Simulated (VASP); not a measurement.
Consider the following.

```
CELL_PARAMETERS angstrom
      3.92264     0.00000     0.00000
      0.00000     3.92264     0.00000
      0.00000     0.00000     3.92264
ATOMIC_POSITIONS crystal
  Ti 0.50000 0.50000 0.50000
  Pb 0.00000 0.00000 0.00000
  O  0.50000 0.00000 0.50000
  O  0.00000 0.50000 0.50000
  O  0.50000 0.50000 0.00000
```

Computed with PBEsol GGA, VASP's PBE PAW potentials (set 64) (plane waves; VASP). Run with 520 eV cut-off, 6×6×6 Γ-centred mesh, tetrahedra with Blöchl corrections, potentials Ti_sv Pb_d O.

Unless said otherwise, spin-orbit coupling is left out, though it shifts the bands of the heavy elements here.

Estimate the energy per atom (σ→0), band gap (on the k-mesh) with the smallest direct gap where there is one.

```
Item                                          Value
-----------------------------------  --------------
band gap (on the k-mesh)                    1.56 eV
smallest direct gap (on the k-mesh)         1.56 eV
energy per atom (σ→0)                -7.949 eV/atom
```

Only differences to runs with the same potentials and settings are physical.

The compound is PbTiO3 in the cubic perovskite structure, the ideal cubic form; the compound distorts at low or room temperature. It was relaxed first.
